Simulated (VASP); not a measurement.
Computed with PBE GGA with D3 dispersion (Becke-Johnson damping), VASP's PBE PAW potentials (set 64) (plane waves; VASP).

Input for VASP

### KPOINTS
```
Automatic mesh
0
Gamma
9 9 9
0 0 0
```

**INCAR**
```
SYSTEM = InAs
PREC = Accurate; ENCUT = 400; LREAL = .FALSE.
LASPH = .TRUE.
EDIFF = 1E-6; NELM = 100; ALGO = Normal
LMAXMIX = 4
ISMEAR = 1; SIGMA = 0.1
GGA = PE; IVDW = 12
IBRION = 2; NSW = 60; ISIF = 3
EDIFFG = -0.01
LWAVE = .FALSE.; LCHARG = .FALSE.
```

File POSCAR:
```
InAs
1.0
  0.0000000000   3.0561740149   3.0561740149
  3.0561740149   0.0000000000   3.0561740149
  3.0561740149   3.0561740149   0.0000000000
As In
1 1
Cartesian
  1.5280870074   1.5280870074   1.5280870074
  0.0000000000   0.0000000000   0.0000000000
```

POTCAR, in this order: As In_d (PBE.64 set). Program: vasp_std.

Unless said otherwise, spin-orbit coupling is left out, though it shifts the bands of the heavy elements here.

Predict the energy per atom (σ→0), dispersion energy, band gap (on the k-mesh).

| Property | Result |
|---|---|
| energy per atom (σ→0) | -4.164 eV/atom |
| dispersion energy | -0.624 eV |
| band gap (on the k-mesh) | none (metal, semimetal or under 0.01 eV) |

File OSZICAR:
```
...
DAV:   7    -0.770300928755E+01    0.21640E-01   -0.13716E-01  1278   0.349E+00    0.709E-01
DAV:   8    -0.770398790287E+01   -0.97862E-03   -0.12999E-02  1070   0.165E+00    0.194E-01
DAV:   9    -0.770465437327E+01   -0.66647E-03   -0.12848E-03  1115   0.448E-01    0.117E-01
DAV:  10    -0.770477140227E+01   -0.11703E-03   -0.17636E-04  1230   0.174E-01    0.798E-02
DAV:  11    -0.770481371813E+01   -0.42316E-04   -0.15293E-04   980   0.136E-01    0.662E-02
DAV:  12    -0.770481621373E+01   -0.24956E-05   -0.12154E-05   970   0.282E-02    0.159E-02
DAV:  13    -0.770481647918E+01   -0.26544E-06   -0.21949E-06  1090   0.935E-03
   1 F= -.83283911E+01 E0= -.83284813E+01  d E =-.832839E+01
```

The structure comes from a measured InAs entry (F-43m) of the Crystallography Open Database, whose conditions weren't checked. It was relaxed first. The start is the result of an earlier pass.
